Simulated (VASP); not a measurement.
These are PBE GGA, VASP's PBE PAW potentials (set 64) (plane waves; VASP) values and carry that method's errors.

A VASP calculation is set up with these files.

**POSCAR**
```
CuGa32As32
1
   11.5222104216     0.0000000000     0.0000000000
    0.0000000000    11.5222104216    -0.0000000000
   -0.0000000000    -0.0000000000    11.5222104216
Ga As Cu
32 32 1
Direct
  0.5000000000   0.0000000000   0.0000000000
  0.7500000000   0.2500000000   0.0000000000
  0.7500000000   0.0000000000   0.2500000000
  0.0000000000   0.0000000000   0.0000000000
  0.2500000000   0.2500000000   0.0000000000
  0.5000000000   0.5000000000   0.0000000000
  0.7500000000   0.7500000000   0.0000000000
  0.2500000000   0.0000000000   0.2500000000
  0.4978500000   0.2461890000   0.2537800000
  0.7500000000   0.5000000000   0.2500000000
  0.5000000000   0.0000000000   0.5000000000
  0.7500000000   0.2500000000   0.5000000000
  0.7500000000   0.0000000000   0.7500000000
  0.0000000000   0.5000000000   0.0000000000
  0.2500000000   0.7500000000   0.0000000000
  0.0000000000   0.2500000000   0.2500000000
  0.2472500000   0.5019850000   0.2510400000
  0.5000000000   0.7500000000   0.2500000000
  0.0000000000   0.0000000000   0.5000000000
  0.2535140000   0.2492940000   0.5004610000
  0.4995300000   0.4975620000   0.5034130000
  0.7500000000   0.7500000000   0.5000000000
  0.2500000000   0.0000000000   0.7500000000
  0.5000000000   0.2500000000   0.7500000000
  0.7500000000   0.5000000000   0.7500000000
  0.0000000000   0.7500000000   0.2500000000
  0.0000000000   0.5000000000   0.5000000000
  0.2500000000   0.7500000000   0.5000000000
  0.0000000000   0.2500000000   0.7500000000
  0.2500000000   0.5000000000   0.7500000000
  0.5000000000   0.7500000000   0.7500000000
  0.0000000000   0.7500000000   0.7500000000
  0.6250000000   0.1250000000   0.1250000000
  0.8750000000   0.3750000000   0.1250000000
  0.8750000000   0.1250000000   0.3750000000
  0.1250000000   0.1250000000   0.1250000000
  0.3740060000   0.3735440000   0.1251170000
  0.6250000000   0.6250000000   0.1250000000
  0.8750000000   0.8750000000   0.1250000000
  0.3712470000   0.1208580000   0.3719240000
  0.6254130000   0.3791350000   0.3785160000
  0.8750000000   0.6250000000   0.3750000000
  0.6250000000   0.1250000000   0.6250000000
  0.8750000000   0.3750000000   0.6250000000
  0.8750000000   0.1250000000   0.8750000000
  0.1250000000   0.6250000000   0.1250000000
  0.3750000000   0.8750000000   0.1250000000
  0.1260410000   0.3729240000   0.3765470000
  0.3759360000   0.6266890000   0.3753570000
  0.6250000000   0.8750000000   0.3750000000
  0.1250000000   0.1250000000   0.6250000000
  0.3760740000   0.3791450000   0.6264650000
  0.6250000000   0.6250000000   0.6250000000
  0.8750000000   0.8750000000   0.6250000000
  0.3750000000   0.1250000000   0.8750000000
  0.6250000000   0.3750000000   0.8750000000
  0.8750000000   0.6250000000   0.8750000000
  0.1250000000   0.8750000000   0.3750000000
  0.1250000000   0.6250000000   0.6250000000
  0.3750000000   0.8750000000   0.6250000000
  0.1250000000   0.3750000000   0.8750000000
  0.3750000000   0.6250000000   0.8750000000
  0.6250000000   0.8750000000   0.8750000000
  0.1250000000   0.8750000000   0.8750000000
  0.3760840000   0.3774530000   0.3753870000
```

File KPOINTS:
```
Automatic mesh
0
Gamma
1 1 1
0 0 0
```

INCAR:
```
SYSTEM = CuGa32As32
PREC = Normal
ENCUT = 400
EDIFF = 1E-5
NELM = 100
ALGO = Fast
LREAL = Auto
LASPH = .TRUE.
ISMEAR = 0
SIGMA = 0.05
GGA = PE
LMAXMIX = 4
LWAVE = .TRUE.
LCHARG = .FALSE.
NELMIN = 4
ISYM = 0
NELECT = 265.0
ISPIN = 2
NUPDOWN = 1
MAGMOM = 65*0.0154
LORBIT = 10
IBRION = 2
ISIF = 2
NSW = 60
EDIFFG = -0.03
```

POTCAR, in this order: Ga As Cu (PBE.64 set). Program: vasp_gam.

The run wrote:

**OSZICAR**
```
...
RMM:  15    -0.266311052844E+03    0.70794E+00   -0.11036E+00   977   0.264E+00    0.303E+00
RMM:  16    -0.266247419481E+03    0.63633E-01   -0.39482E-02   824   0.412E-01    0.264E+00
RMM:  17    -0.266094370286E+03    0.15305E+00   -0.31865E-01   942   0.136E+00    0.111E+00
RMM:  18    -0.266072115116E+03    0.22255E-01   -0.30016E-02   861   0.339E-01    0.695E-01
RMM:  19    -0.266060714778E+03    0.11400E-01   -0.26150E-02   859   0.332E-01    0.301E-01
RMM:  20    -0.266061774813E+03   -0.10600E-02   -0.25976E-03   799   0.130E-01    0.404E-01
RMM:  21    -0.266058308420E+03    0.34664E-02   -0.11414E-02   846   0.267E-01    0.935E-02
RMM:  22    -0.266058142636E+03    0.16578E-03   -0.11582E-03   779   0.594E-02    0.319E-02
RMM:  23    -0.266058130991E+03    0.11646E-04   -0.33051E-04   656   0.417E-02    0.108E-02
RMM:  24    -0.266058138398E+03   -0.74072E-05   -0.88564E-05   512   0.324E-02
   1 F= -.26605814E+03 E0= -.26602068E+03  d E =-.266058E+03  mag=     1.0000
       N       E                     dE             d eps       ncg     rms          rms(c)
DAV:   1    -0.266214058549E+03   -0.15593E+00   -0.33949E+00   768   0.354E+00    0.748E-01
RMM:   2    -0.266233265151E+03   -0.19207E-01   -0.26049E-01   761   0.119E+00    0.297E-01
RMM:   3    -0.266236704528E+03   -0.34394E-02   -0.56032E-02   841   0.692E-01    0.225E-01
RMM:   4    -0.266237167798E+03   -0.46327E-03   -0.13820E-02   847   0.268E-01    0.126E-01
RMM:   5    -0.266237214652E+03   -0.46854E-04   -0.36055E-03   718   0.946E-02    0.414E-02
RMM:   6    -0.266237276441E+03   -0.61790E-04   -0.60091E-04   815   0.470E-02    0.236E-02
RMM:   7    -0.266237273859E+03    0.25822E-05   -0.93833E-05   577   0.242E-02
   2 F= -.26623727E+03 E0= -.26620544E+03  d E =-.179135E+00  mag=     1.0000
       N       E                     dE             d eps       ncg     rms          rms(c)
DAV:   1    -0.266253357333E+03   -0.16081E-01   -0.60773E-01   768   0.150E+00    0.314E-01
RMM:   2    -0.266256708193E+03   -0.33509E-02   -0.45940E-02   772   0.501E-01    0.123E-01
RMM:   3    -0.266257286674E+03   -0.57848E-03   -0.96709E-03   831   0.288E-01    0.885E-02
RMM:   4    -0.266257360696E+03   -0.74022E-04   -0.23879E-03   815   0.120E-01    0.475E-02
RMM:   5    -0.266257378122E+03   -0.17426E-04   -0.70443E-04   707   0.441E-02    0.174E-02
RMM:   6    -0.266257388699E+03   -0.10576E-04   -0.10472E-04   610   0.213E-02    0.101E-02
RMM:   7    -0.266257389074E+03   -0.37573E-06   -0.15931E-05   416   0.154E-02
   3 F= -.26625739E+03 E0= -.26622731E+03  d E =-.199251E+00  mag=     1.0000
       N       E                     dE             d eps       ncg     rms          rms(c)
DAV:   1    -0.266257558967E+03   -0.17027E-03   -0.10057E-02   816   0.192E-01    0.407E-02
RMM:   2    -0.266257614061E+03   -0.55094E-04   -0.74422E-04   758   0.629E-02    0.152E-02
RMM:   3    -0.266257622725E+03   -0.86641E-05   -0.14091E-04   598   0.355E-02    0.106E-02
RMM:   4    -0.266257623492E+03   -0.76744E-06   -0.31118E-05   448   0.239E-02
   4 F= -.26625762E+03 E0= -.26622775E+03  d E =-.199485E+00  mag=     1.0000
       N       E                     dE             d eps       ncg     rms          rms(c)
DAV:   1    -0.266282484638E+03   -0.24862E-01   -0.92004E-01   664   0.173E+00    0.313E-01
RMM:   2    -0.266287087794E+03   -0.46032E-02   -0.56614E-02   753   0.521E-01    0.111E-01
RMM:   3    -0.266288204514E+03   -0.11167E-02   -0.13102E-02   845   0.285E-01    0.822E-02
RMM:   4    -0.266288270671E+03   -0.66157E-04   -0.18882E-03   804   0.112E-01    0.571E-02
RMM:   5    -0.266288214542E+03    0.56130E-04   -0.63458E-04   716   0.469E-02    0.162E-02
RMM:   6    -0.266288227561E+03   -0.13020E-04   -0.12384E-04   654   0.242E-02    0.113E-02
RMM:   7    -0.266288222649E+03    0.49121E-05   -0.31775E-05   474   0.163E-02
   5 F= -.26628822E+03 E0= -.26625848E+03  d E =-.305992E-01  mag=     1.0000
       N       E                     dE             d eps       ncg     rms          rms(c)
DAV:   1    -0.266293007136E+03   -0.47796E-02   -0.10780E+00   664   0.187E+00    0.336E-01
RMM:   2    -0.266298337738E+03   -0.53306E-02   -0.65499E-02   744   0.572E-01    0.124E-01
RMM:   3    -0.266299747428E+03   -0.14097E-02   -0.16793E-02   864   0.330E-01    0.946E-02
RMM:   4    -0.266299805365E+03   -0.57937E-04   -0.22323E-03   805   0.120E-01    0.645E-02
RMM:   5    -0.266299731073E+03    0.74292E-04   -0.81896E-04   692   0.494E-02    0.170E-02
RMM:   6    -0.266299746697E+03   -0.15624E-04   -0.14841E-04   692   0.265E-02    0.130E-02
RMM:   7    -0.266299739828E+03    0.68694E-05   -0.23408E-05   435   0.158E-02
   6 F= -.26629974E+03 E0= -.26627005E+03  d E =-.421163E-01  mag=     1.0000
       N       E                     dE             d eps       ncg     rms          rms(c)
DAV:   1    -0.266308905224E+03   -0.91585E-02   -0.26245E-01   752   0.981E-01    0.186E-01
RMM:   2    -0.266310038833E+03   -0.11336E-02   -0.15888E-02   738   0.319E-01    0.772E-02
RMM:   3    -0.266310339936E+03   -0.30110E-03   -0.43903E-03   841   0.195E-01    0.557E-02
RMM:   4    -0.266310371453E+03   -0.31517E-04   -0.93550E-04   774   0.731E-02    0.339E-02
RMM:   5    -0.266310368611E+03    0.28424E-05   -0.27357E-04   697   0.306E-02    0.106E-02
RMM:   6    -0.266310373006E+03   -0.43951E-05   -0.41993E-05   485   0.162E-02
   7 F= -.26631037E+03 E0= -.26628066E+03  d E =-.106332E-01  mag=     1.0000
       N       E                     dE             d eps       ncg     rms          rms(c)
DAV:   1    -0.266311900836E+03   -0.15322E-02   -0.16436E-01   704   0.777E-01    0.149E-01
RMM:   2    -0.266312618307E+03   -0.71747E-03   -0.10113E-02   751   0.253E-01    0.608E-02
RMM:   3    -0.266312808665E+03   -0.19036E-03   -0.27389E-03   845   0.152E-01    0.442E-02
RMM:   4    -0.266312828936E+03   -0.20271E-04   -0.58058E-04   699   0.578E-02    0.270E-02
RMM:   5    -0.266312828807E+03    0.12910E-06   -0.17774E-04   652   0.279E-02    0.873E-03
RMM:   6    -0.266312832006E+03   -0.31990E-05   -0.29394E-05   442   0.157E-02
   8 F= -.26631283E+03 E0= -.26628307E+03  d E =-.130922E-01  mag=     1.0000
       N       E                     dE             d eps       ncg     rms          rms(c)
DAV:   1    -0.266314964649E+03   -0.21358E-02   -0.20602E-01   704   0.856E-01    0.120E-01
RMM:   2    -0.266315705572E+03   -0.74092E-03   -0.88226E-03   779   0.222E-01    0.418E-02
RMM:   3    -0.266315902332E+03   -0.19676E-03   -0.21245E-03   846   0.104E-01    0.321E-02
RMM:   4    -0.266315914116E+03   -0.11784E-04   -0.24780E-04   624   0.418E-02    0.238E-02
RMM:   5    -0.266315909318E+03    0.47978E-05   -0.10870E-04   622   0.262E-02    0.685E-03
RMM:   6    -0.266315911225E+03   -0.19072E-05   -0.17199E-05   412   0.140E-02
   9 F= -.26631591E+03 E0= -.26628617E+03  d E =-.307922E-02  mag=     1.0000
       N       E                     dE             d eps       ncg     rms          rms(c)
DAV:   1    -0.266316043221E+03   -0.13390E-03   -0.78553E-02   736   0.529E-01    0.749E-02
RMM:   2    -0.266316332461E+03   -0.28924E-03   -0.34734E-03   771   0.145E-01    0.285E-02
RMM:   3    -0.266316411677E+03   -0.79216E-04   -0.89650E-04   815   0.747E-02    0.220E-02
RMM:   4    -0.266316417865E+03   -0.61879E-05   -0.13216E-04   548   0.317E-02    0.158E-02
RMM:   5    -0.266316416074E+03    0.17912E-05   -0.49469E-05   485   0.175E-02
  10 F= -.26631642E+03 E0= -.26628668E+03  d E =-.358407E-02  mag=     1.0000
       N       E                     dE             d eps       ncg     rms          rms(c)
DAV:   1    -0.266317184860E+03   -0.76700E-03   -0.14046E-01   704   0.696E-01    0.859E-02
RMM:   2    -0.266317558981E+03   -0.37412E-03   -0.45805E-03   795   0.166E-01    0.301E-02
RMM:   3    -0.266317653989E+03   -0.95009E-04   -0.10251E-03   829   0.689E-02    0.225E-02
RMM:   4    -0.266317657324E+03   -0.33343E-05   -0.97202E-05   545   0.315E-02
  11 F= -.26631766E+03 E0= -.26628832E+03  d E =-.124125E-02  mag=     1.0000
```

### OUTCAR
```
------------------------ aborting loop because EDIFF is reached ----------------------------------------
  FORCE on cell =-STRESS in cart. coord.  units (eV):
  Direction    XX          YY          ZZ          XY          YZ          ZX
  --------------------------------------------------------------------------------------
  Total      -10.4010170    -10.3415017    -10.4026194      0.3021423     -0.1184594     -0.3999405
  in kB      -10.8937896    -10.8314546    -10.8954679      0.3164570     -0.1240717     -0.4188886
  external PRESSURE =     -10.8735707 kB  Pullay stress =       0.0000000 kB
  volume of cell :     1529.70
      direct lattice vectors                 reciprocal lattice vectors
    11.522210422  0.000000000  0.000000000     0.086788903  0.000000000  0.000000000
     0.000000000 11.522210422  0.000000000     0.000000000  0.086788903  0.000000000
     0.000000000  0.000000000 11.522210422     0.000000000  0.000000000  0.086788903
  FREE ENERGIE OF THE ION-ELECTRON SYSTEM (eV)
  ---------------------------------------------------
  free  energy   TOTEN  =      -266.3176573236 eV

  energy  without entropy=     -266.2589792403  energy(sigma->0) =     -266.28831828

 total charge

# of ion       s       p       d       tot
------------------------------------------
    1        1.060   1.132   0.124   2.316
    2        1.059   1.132   0.124   2.316
    3        1.060   1.132   0.124   2.316
    4        1.059   1.133   0.124   2.316
    5        1.060   1.124   0.124   2.308
    6        1.060   1.125   0.124   2.309
    7        1.059   1.134   0.125   2.317
    8        1.060   1.126   0.124   2.310
    9        1.052   1.153   0.131   2.336
   10        1.060   1.124   0.124   2.308
   11        1.060   1.127   0.124   2.311
   12        1.060   1.124   0.124   2.308
   13        1.059   1.134   0.125   2.317
   14        1.060   1.133   0.125   2.317
   15        1.060   1.133   0.124   2.317
   16        1.060   1.124   0.124   2.308
   17        1.053   1.153   0.131   2.338
   18        1.060   1.123   0.123   2.307
   19        1.059   1.131   0.124   2.315
   20        1.052   1.150   0.130   2.332
   21        1.053   1.152   0.131   2.337
   22        1.060   1.132   0.124   2.316
   23        1.059   1.132   0.124   2.315
   24        1.060   1.125   0.124   2.309
   25        1.060   1.131   0.124   2.315
   26        1.060   1.133   0.124   2.317
   27        1.060   1.124   0.124   2.308
   28        1.060   1.123   0.123   2.306
   29        1.059   1.131   0.124   2.315
   30        1.060   1.124   0.124   2.308
   31        1.060   1.132   0.124   2.316
   32        1.059   1.134   0.125   2.317
   33        1.201   1.578   0.024   2.803
   34        1.200   1.581   0.024   2.804
   35        1.200   1.580   0.024   2.804
   36        1.199   1.584   0.024   2.807
   37        1.204   1.559   0.025   2.789
   38        1.199   1.585   0.024   2.809
   39        1.199   1.582   0.024   2.805
   40        1.205   1.561   0.025   2.791
   41        1.205   1.559   0.025   2.788
   42        1.200   1.581   0.024   2.804
   43        1.199   1.584   0.024   2.808
   44        1.200   1.580   0.024   2.804
   45        1.199   1.582   0.024   2.805
   46        1.201   1.578   0.025   2.804
   47        1.200   1.581   0.024   2.804
   48        1.205   1.559   0.025   2.788
   49        1.204   1.558   0.025   2.787
   50        1.200   1.580   0.024   2.804
   51        1.201   1.577   0.024   2.802
   52        1.205   1.559   0.025   2.788
   53        1.201   1.577   0.024   2.803
   54        1.199   1.583   0.024   2.806
   55        1.200   1.580   0.024   2.804
   56        1.200   1.581   0.024   2.804
   57        1.199   1.583   0.024   2.806
   58        1.200   1.580   0.024   2.804
   59        1.199   1.585   0.024   2.808
   60        1.200   1.580   0.024   2.804
   61        1.200   1.580   0.024   2.804
   62        1.200   1.580   0.024   2.804
   63        1.199   1.583   0.024   2.806
   64        1.199   1.582   0.024   2.805
   65        0.306   0.246   9.312   9.864
--------------------------------------------------
tot         72.607  86.927  14.082 173.616

 magnetization (x)

# of ion       s       p       d       tot
------------------------------------------
    1        0.001   0.003   0.002   0.006
    2        0.001   0.003   0.002   0.006
    3        0.001   0.003   0.002   0.006
    4        0.001   0.003   0.002   0.006
    5        0.001   0.003   0.002   0.006
    6        0.001   0.003   0.002   0.006
    7        0.001   0.003   0.002   0.006
    8        0.001   0.002   0.002   0.006
    9        0.000   0.002   0.002   0.004
   10        0.001   0.003   0.002   0.006
   11        0.001   0.002   0.002   0.006
   12        0.001   0.002   0.002   0.006
   13        0.001   0.003   0.002   0.006
   14        0.001   0.003   0.002   0.006
   15        0.001   0.003   0.002   0.006
   16        0.001   0.003   0.002   0.006
...
```
(Selected blocks of OUTCAR.)

**CONTCAR**
```
CuGa32As32
   1.00000000000000
    11.5222104216000005    0.0000000000000000    0.0000000000000000
     0.0000000000000000   11.5222104216000005    0.0000000000000000
     0.0000000000000000    0.0000000000000000   11.5222104216000005
  Ga              As              Cu
    32    32     1
Direct
     0.4989778516961904    0.9991665578825780    0.9993820163617148
     0.7509701366103436    0.2509757969800046    0.9994657987696985
     0.7508765918715710    0.9991213010627230    0.2510348489030355
     0.9991662646912532    0.9993842899487392    0.9993394860046694
     0.2486223573584455    0.2484964098157213    0.0001211939936810
     0.5012092209841987    0.5009005682964348    0.0004835046431932
     0.7504604518731224    0.7504937381692719    0.9994626702943000
     0.2484000607940964    0.9989782085084218    0.2486948602544714
     0.5035896502852135    0.2446372441554259    0.2466340724421898
     0.7498363894190699    0.5010415536043661    0.2489066458681476
     0.5012544117313583    0.9989784351759891    0.5014852467857758
     0.7500661669930142    0.2485885242764737    0.5015501464739046
     0.7504145037765361    0.9993972929726924    0.7505730483735916
     0.9987486483102168    0.4987298618278342    0.9993399365515604
     0.2511318211226052    0.7508425911270760    0.9989287947412254
     0.9998676698724365    0.2485039068134106    0.2489659002064440
     0.2445102537415881    0.5048342222660809    0.2450863887042336
     0.5014455205940740    0.7499634315734187    0.2487154359348242
     0.9990752513489860    0.9992071802205517    0.4991545866135960
     0.2466557642564202    0.2453116241980303    0.5041571837002186
     0.5051772841271078    0.5049603381850244    0.5058984446869721
     0.7515189131132215    0.7510868144282083    0.4989794079444547
     0.2508091853080487    0.9990276056248611    0.7512214303735548
     0.5014749307638591    0.2485220649511114    0.7506988565751253
     0.7511560640727755    0.4987880184063184    0.7515771405297976
     0.9984467165423141    0.7507885258405332    0.2512756861869306
     0.9998564909957144    0.5009736267607849    0.5015871684056952
     0.2485098400220132    0.7500501461043144    0.5016276039976362
     0.9990514407823493    0.2508727203343264    0.7511961223140962
     0.2484340591180151    0.5011568409785463    0.7506295906579913
     0.4988991454057098    0.7510802902103506    0.7518054198859890
     0.9992525336781142    0.7506592481580040    0.7506500980848357
     0.6273103250172483    0.1228144373443768    0.1228086034000831
     0.8749874531330336    0.3749869554168437    0.1255472572571533
     0.8749097118607413    0.1253488473645289    0.3750568552791954
     0.1242565187681789    0.1241429835012956    0.1243701013371135
     0.3747826733372787    0.3749010221996952    0.1248461229618173
     0.6257173245069049    0.6256190952253080    0.1243258923263221
     0.8748187420422833    0.8750781757148002    0.1248679375426583
     0.3748624175653523    0.1231714964661613    0.3751677786325865
     0.6252545491130599    0.3750709578346914    0.3754500819836105
     0.8749896303303432    0.6243719020688742    0.3750539537147605
     0.6254604156466014    0.1242016881865445    0.6256421845120759
     0.8749639395325508    0.3749471001600083    0.6248819581827308
     0.8747930497273511    0.1249627669796132    0.8749841129456166
     0.1219004192627048    0.6281155027163237    0.1220457909795636
     0.3750534628342235    0.8748153914937394    0.1252331935773472
     0.1245557794444283    0.3749036501979444    0.3751262624209455
     0.3749967343902578    0.6254479723122605    0.3751685727160687
     0.6249252890348743    0.8748413308730983    0.3749588792752923
     0.1228104727191068    0.1228470912438410    0.6274125479740491
     0.3752853221556402    0.3750838872022737    0.6260556192132811
     0.6281712656665395    0.6284034422678328    0.6283570728712691
     0.8751365857162098    0.8752517553682319    0.6251472904923232
     0.3749786430674308    0.1252647366195982    0.8751520907806706
     0.6247593168960939    0.3749959045890938    0.8753634160312040
     0.8750998224625341    0.6251862807960911    0.8751429822985272
     0.1249778745469653    0.8747831859982403    0.3750724026350584
     0.1242294076334808    0.6256100994424170    0.6258561781628362
     0.3749170259483248    0.8748534008890710    0.6250656072074527
     0.1251518961130890    0.3750035581272357    0.8752929875346082
     0.3750289926443799    0.6244390969614755    0.8752913880896883
     0.6251624291074368    0.8752883901758586    0.8752784357097062
     0.1248544950456179    0.8750119022507189    0.8749970955937453
     0.3759774234697595    0.3794950131542847    0.3743576110971013
```

The cell is charged, with a uniform compensating background. The supercell is sampled at Γ alone, which is coarse: total energies, pressure and levels can be off, energies of defects by several tenths of an eV.

The cell is a supercell with a defect, built from GaAs (zinc blende): Cu_i, charge +2. The unpaired spin is spread evenly over the As atoms (about 0.016 μB each, against 0.003 μB on Cu), so the second missing electron comes from the host's valence band: this is Cu_i⁺ with a delocalised hole, not a true +2 state of the defect.
